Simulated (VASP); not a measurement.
Consider the following.

```
Cd
1.0
    1.47772    -2.55949     0.00000
    1.47772     2.55949     0.00000
    0.00000     0.00000     5.46958
Cd
2
Direct
  0.33333   0.66667   0.25000
  0.66667   0.33333   0.75000
```

These are PBEsol GGA, VASP's PBE PAW potentials (set 64) (plane waves; VASP 6.6.1) values and carry that method's errors. Numerical set-up: 480 eV cut-off, 18×18×8 Γ-centred mesh, first-order Methfessel-Paxton smearing of 0.10 eV, potentials Cd.

Each row applies one change to this cell, which was relaxed at other settings and keeps the small stress of the first row; at a fixed cut-off the stress holds a Pulay part, so it need not integrate to ΔE exactly. Stress is in GPa, positive when the cell is compressed.

```json
[
 {"change": "none", "ΔE (meV/atom)": "0.0", "σxx": "1.08", "σyy": "1.08", "σzz": "1.02", "largest shear component, with its sign (GPa)": "0.00", "largest force (eV/Å)": "0.000"},
 {"change": "biaxial strain of +0.5 % in the xy plane", "ΔE (meV/atom)": "-1.0", "σxx": "0.35", "σyy": "0.35", "σzz": "0.37", "largest shear component, with its sign (GPa)": "0.00", "largest force (eV/Å)": "0.000"},
 {"change": "biaxial strain of -0.5 % in the xy plane", "ΔE (meV/atom)": "2.0", "σxx": "1.93", "σyy": "1.93", "σzz": "1.65", "largest shear component, with its sign (GPa)": "0.00", "largest force (eV/Å)": "0.000"},
 {"change": "biaxial strain of +1.0 % in the xy plane", "ΔE (meV/atom)": "-1.1", "σxx": "-0.35", "σyy": "-0.35", "σzz": "-0.18", "largest shear component, with its sign (GPa)": "0.00", "largest force (eV/Å)": "0.000"},
 {"change": "biaxial strain of -1.0 % in the xy plane", "ΔE (meV/atom)": "5.1", "σxx": "2.89", "σyy": "2.89", "σzz": "2.27", "largest shear component, with its sign (GPa)": "0.00", "largest force (eV/Å)": "0.000"},
 {"change": "biaxial strain of +1.5 % in the xy plane", "ΔE (meV/atom)": "-0.2", "σxx": "-1.08", "σyy": "-1.08", "σzz": "-0.52", "largest shear component, with its sign (GPa)": "0.00", "largest force (eV/Å)": "0.000"},
 {"change": "biaxial strain of -1.5 % in the xy plane", "ΔE (meV/atom)": "9.6", "σxx": "3.95", "σyy": "3.95", "σzz": "2.88", "largest shear component, with its sign (GPa)": "0.00", "largest force (eV/Å)": "0.000"},
 {"change": "biaxial strain of +2.0 % in the xy plane", "ΔE (meV/atom)": "1.6", "σxx": "-1.76", "σyy": "-1.76", "σzz": "-0.81", "largest shear component, with its sign (GPa)": "0.00", "largest force (eV/Å)": "0.000"},
 {"change": "biaxial strain of -2.0 % in the xy plane", "ΔE (meV/atom)": "15.4", "σxx": "5.12", "σyy": "5.12", "σzz": "3.48", "largest shear component, with its sign (GPa)": "0.00", "largest force (eV/Å)": "0.000"},
 {"change": "biaxial strain of +2.5 % in the xy plane", "ΔE (meV/atom)": "4.2", "σxx": "-2.37", "σyy": "-2.37", "σzz": "-1.14", "largest shear component, with its sign (GPa)": "0.00", "largest force (eV/Å)": "0.000"},
 {"change": "biaxial strain of -2.5 % in the xy plane", "ΔE (meV/atom)": "22.8", "σxx": "6.40", "σyy": "6.40", "σzz": "4.07", "largest shear component, with its sign (GPa)": "0.00", "largest force (eV/Å)": "0.000"},
 {"change": "biaxial strain of +3.0 % in the xy plane", "ΔE (meV/atom)": "7.6", "σxx": "-2.97", "σyy": "-2.97", "σzz": "-1.43", "largest shear component, with its sign (GPa)": "0.00", "largest force (eV/Å)": "0.000"},
 {"change": "biaxial strain of -3.0 % in the xy plane", "ΔE (meV/atom)": "31.8", "σxx": "7.80", "σyy": "7.80", "σzz": "4.69", "largest shear component, with its sign (GPa)": "0.00", "largest force (eV/Å)": "0.000"}
]
```

Failed runs are left out, and for metals the shear rows, which the mesh's noise covers.

The compound is Cd in the hcp structure.
